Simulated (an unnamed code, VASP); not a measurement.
# Ta (Ta wire along [100], 4 atoms a period): VASP beside the unnamed code, part 2 of 2

Wanted: the spread between two codes on one cell, functional and k mesh. Of the first pair: The structure shown is the start of the unnamed-code relaxation below; VASP solves that cell, so the two are compared at the walk's first step.

VASP 6.6.1 and the unnamed code.

So far: Set-up; the unnamed code: relaxation, PBE; VASP: single point, PBE, start cell, pair 1.

### Step 3. VASP: single point, PBE, start cell, pair 1 (continued)

Level of this step: PBE; plane waves and PAW (Ta_pv) (VASP).

Numbers of over 12 decimals in the logs are rounded to 6 here.

Parts of OUTCAR (step 3):

```text
ion  position               nearest neighbor table
   1  0.336  0.500  0.000-   3 2.88   4 2.88   3 2.88   4 2.88   2 3.32
   2  0.664  0.500  0.000-   3 2.88   4 2.88   3 2.88   4 2.88   1 3.32
   3  0.500  0.336  0.500-   1 2.88   2 2.88   1 2.88   2 2.88   4 3.32
   4  0.500  0.664  0.500-   1 2.88   2 2.88   1 2.88   2 2.88   3 3.32

  LATTYP: Found a simple tetragonal cell.
 ALAT       =    10.1200000000
 C/A-ratio  =     0.3280632411

 Subroutine GETGRP returns: Found 16 space group operations
 (whereof  8 operations were pure point group operations)

The static configuration has the point symmetry D_2h.
 The point group associated with its full space group is D_4h.

 Found     13 irreducible k-points:

   k-points           NKPTS =     13   k-points in BZ     NKDIM =     13   number of bands    NBANDS=     28

   dimension x,y,z NGX =    70 NGY =   70 NGZ =   24
   dimension x,y,z NGXF=   140 NGYF=  140 NGZF=   48

   ENCUT  =  400.0 eV  29.40 Ry    5.42 a.u.  16.50 16.50  5.41*2*pi/ulx,y,z

   NELECT =      44.0000    total number of electrons

 k-points in reciprocal lattice and weights: Automatic mesh
   0.00000000  0.00000000  0.00000000       0.040
   0.00000000  0.00000000  0.04000000       0.080
   0.00000000  0.00000000  0.08000000       0.080
   0.00000000  0.00000000  0.12000000       0.080
   0.00000000  0.00000000  0.16000000       0.080
   0.00000000  0.00000000  0.20000000       0.080
   0.00000000  0.00000000  0.24000000       0.080
   0.00000000  0.00000000  0.28000000       0.080
   0.00000000  0.00000000  0.32000000       0.080
   0.00000000  0.00000000  0.36000000       0.080
   0.00000000  0.00000000  0.40000000       0.080
   0.00000000  0.00000000  0.44000000       0.080
   0.00000000  0.00000000  0.48000000       0.080

 average (electrostatic) potential at core
       1 -44.5230       2 -44.5230       3 -44.5230       4 -44.5230

 E-fermi :  -1.3209

 k-point     1 :       0.0000    0.0000    0.0000
  band No.  band energies     occupation
    ...
     18      -2.0216      2.00000
     19      -2.0216      2.00000
     20      -1.7954      1.99985
     21      -1.7345      1.99949
     22      -1.4614      1.88648
     23      -1.1768      0.10614
     24      -0.7936      0.00005
     25      -0.5708      0.00000
     26      -0.5708      0.00000
     27      -0.4826      0.00000
    ...

 k-point     2 :       0.0000    0.0000    0.0400
  band No.  band energies     occupation
    ...
     18      -2.0522      2.00000
     19      -2.0522      2.00000
     20      -2.0353      2.00000
     21      -1.4921      1.93697
     22      -1.4515      1.86324
     23      -1.2274      0.26731
     24      -0.7764      0.00004
     25      -0.5720      0.00000
     26      -0.5720      0.00000
     27      -0.4502      0.00000
    ...

 k-point     3 :       0.0000    0.0000    0.0800
  band No.  band energies     occupation
    ...
     18      -2.2965      2.00000
     19      -2.1352      2.00000
     20      -2.1352      2.00000
     21      -1.4241      1.77491
     22      -1.3606      1.37761
     23      -1.2215      0.24099
     24      -0.7276      0.00001
     25      -0.5829      0.00000
     26      -0.5822      0.00000
     27      -0.3653      0.00000
    ...

  Total      -11.0765721    -11.0765721    -16.9659539     -0.0000000      0.0000000      0.0000000
  in kB      -52.1935521    -52.1935521    -79.9447147     -0.0000000      0.0000000      0.0000000
  external PRESSURE =     -61.4439396 kB  Pullay stress =       0.0000000 kB

  energy-cutoff  :      400.00
  volume of cell :      340.02
      direct lattice vectors                 reciprocal lattice vectors
    10.120000000  0.000000000  0.000000000     0.098814229  0.000000000  0.000000000
     0.000000000 10.120000000  0.000000000     0.000000000  0.098814229  0.000000000
     0.000000000  0.000000000  3.320000000     0.000000000  0.000000000  0.301204819

 POSITION                                       TOTAL-FORCE (eV/Angst)
 -----------------------------------------------------------------------------------
      3.40000      5.06000      0.00000         3.263899      0.000000      0.000000
      6.72000      5.06000      0.00000        -3.263899      0.000000      0.000000
      5.06000      3.40000      1.66000        -0.000000      3.263899      0.000000
      5.06000      6.72000      1.66000        -0.000000     -3.263899      0.000000
 -----------------------------------------------------------------------------------
    total drift:                                0.000000     -0.000000      0.000000

  FREE ENERGIE OF THE ION-ELECTRON SYSTEM (eV)
  ---------------------------------------------------
  free  energy   TOTEN  =       -37.8295438104 eV

  energy  without entropy=      -37.7760101176  energy(sigma->0) =      -37.80277696

 total charge
# of ion       s       p       d       tot
------------------------------------------
    1        0.386   6.033   2.271   8.690
    2        0.386   6.033   2.271   8.690
    3        0.386   6.033   2.271   8.690
    4        0.386   6.033   2.271   8.690
--------------------------------------------------
tot          1.544  24.133   9.084  34.761

[... 3 further parts left out ...]
```

The gap is under twice the smearing width, so the edge states are partly filled and the run can't tell a small gap from a semimetal.

### Step 4. Differences

Known differences besides the potentials themselves: the data sets hold 52 valence electrons in the unnamed code (on its PAW soft_1 files) and 44 in VASP; the cutoff is 420 eV in the unnamed code and 400 eV in VASP. Total energies have different zeros and are not compared.

Forces (eV/Å; atoms numbered as in POSCAR):

| atom | unnamed code x, y, z | VASP x, y, z |
| --- | --- | --- |
| Ta1 | 3.258, 0.000, 0.000 | 3.264, 0.000, 0.000 |
| Ta2 | -3.258, 0.000, 0.000 | -3.264, 0.000, 0.000 |
| Ta3 | 0.000, 3.258, 0.000 | 0.000, 3.264, 0.000 |
| Ta4 | 0.000, -3.258, 0.000 | 0.000, -3.264, 0.000 |

The forces differ by 3.5 meV/Å r.m.s., which is 0.2 % of the r.m.s. force of 1.884 eV/Å (both taken over all components).

### Step 5. The unnamed code: relaxation, PBE

This run makes the geometry at which the two programs are then compared. The cell compared in this pair holds 323.79 Å³, against 340.02 Å³ for the pair before.

The structure compared here is the end of the unnamed-code relaxation.

This is the run of step 2 again, met here at its other cell.

### Step 6. VASP: single point, PBE, cell relaxed in part, pair 2

The same cell, functional, mesh and smearing now go to VASP, with its own data sets.

INCAR

```
SYSTEM = Ta
PREC = Accurate
ENCUT = 500
EDIFF = 1E-06
NELM = 120
ISMEAR = -1
SIGMA = 0.05
LREAL = .FALSE.
ALGO = Normal
GGA = PE
NBANDS = 28
LASPH = .TRUE.
LORBIT = 11
LWAVE = .FALSE.
LCHARG = .FALSE.
ISIF = 2
GGA_COMPAT = .FALSE.
```

POSCAR

```
Ta
1.0
   10.1200000000      0.0000000000      0.0000000000
    0.0000000000     10.1200000000      0.0000000000
    0.0000000000      0.0000000000      3.1615197381
Ta
4
Direct
    0.3517849279      0.5000000000      0.0000000000
    0.6482150721      0.5000000000      0.0000000000
    0.5000000000      0.3517849279      0.5000000000
    0.5000000000      0.6482150721      0.5000000000
```

KPOINTS

```
Automatic mesh
0
Gamma
1 1 25
0 0 0
```

The projector-augmented-wave data sets are Ta_pv (PBE family, release 64).

Started as:

```sh
$ mpirun -np 1 vasp_std
```

The log of the run:

```text
[... set-up lines as in an earlier step ...]
 entering main loop
       N       E                     dE             d eps       ncg     rms          rms(c)
DAV:   1     0.274805098764E+03    0.27481E+03   -0.23290E+04  1016   0.122E+03
DAV:   2    -0.254750500411E+02   -0.30028E+03   -0.29368E+03   920   0.293E+02
DAV:   3    -0.446556249870E+02   -0.19181E+02   -0.18548E+02   932   0.594E+01
DAV:   4    -0.455814872479E+02   -0.92586E+00   -0.88578E+00  1048   0.107E+01
[...]
DAV:  15    -0.394871824234E+02   -0.12370E-03   -0.32095E-05   788   0.231E-02    0.699E-03
DAV:  16    -0.394872167953E+02   -0.34372E-04   -0.18841E-05   768   0.158E-02    0.284E-03
DAV:  17    -0.394872168664E+02   -0.71139E-07   -0.27304E-06   616   0.476E-03
   1 F= -.39487217E+02 E0= -.39466676E+02  d E =-.410808E-01
```

Hardware: 1 MPI rank of Intel Xeon Platinum 8488C (Sapphire Rapids), shared host.

From OUTCAR (step 6):

```text
  Total        0.0185828      0.0185828     -0.0210949     -0.0000000      0.0000000      0.0000000
  in kB        0.0919527      0.0919527     -0.1043832     -0.0000000      0.0000000      0.0000000
  external PRESSURE =       0.0265074 kB  Pullay stress =       0.0000000 kB

 POSITION                                       TOTAL-FORCE (eV/Angst)
 -----------------------------------------------------------------------------------
      3.56006      5.06000      0.00000        -0.033433      0.000000      0.000000
      6.55994      5.06000      0.00000         0.033433      0.000000      0.000000
      5.06000      3.56006      1.58076         0.000000     -0.033433      0.000000
      5.06000      6.55994      1.58076         0.000000      0.033433     -0.000000
 -----------------------------------------------------------------------------------
    total drift:                                0.000000     -0.000000     -0.000000

  FREE ENERGIE OF THE ION-ELECTRON SYSTEM (eV)
  ---------------------------------------------------
  free  energy   TOTEN  =       -39.4872168664 eV

  energy  without entropy=      -39.4461360548  energy(sigma->0) =      -39.46667646

[... 1 part as in an earlier step ...]

[... 2 further parts left out ...]
[key lines of the parts left out:]
E-fermi :  -1.1895
```

### Step 7. Comparison

What differs besides the data sets and the points named for the pairs above, as far as they apply: the data sets hold 52 valence electrons in the unnamed code (on its PAW soft_1 files) and 44 in VASP; the cutoff is 420 eV in the unnamed code and 500 eV in VASP; the unnamed code's pressure holds a Pulay correction, VASP's none. Total energies have different zeros and are not compared.

Compared:

| quantity | unnamed code | VASP | difference |
| --- | --- | --- | --- |
| pressure (GPa) | -0.02 | 0.00 | -0.02 |

The largest component of a force difference here is 17 meV/Å.

### Step 8. Results

| Item | Value |
| --- | --- |
| r.m.s. force difference (single point, PBE, start cell, pair 1) | 0.19 % of the r.m.s. force |
| difference in pressure (single point, PBE, cell relaxed in part, pair 2) | -0.021 GPa |
| r.m.s. force difference (single point, PBE, cell relaxed in part, pair 2) | 10.0 meV/Å |

**Reading.** The r.m.s. force difference is 10.0 meV/Å (single point, PBE, cell relaxed in part, pair 2), within the 12 meV/Å picked in this series as the mark of a large difference. The data sets hold unlike numbers of valence electrons (52 in the unnamed code and 44 in VASP), so part of the differences may come from the potentials. How closely two codes agree says nothing of how well the functional describes the real material.

[Lines on the potential files, build, host, timing and source positions are cut from VASP's logs without a mark.]

[Logs are printed without paths, hosts, clocks, repeated set-up lines and the standing remarks that a program may print on its own settings, such as how far it seeks lower states.]

[Hosts, paths, dates, database ids (printed as entryN), source tags and the programs' standing remarks are cut or masked in the printed files.]

[VASP runs that did not converge can be left out without a line of their own.]
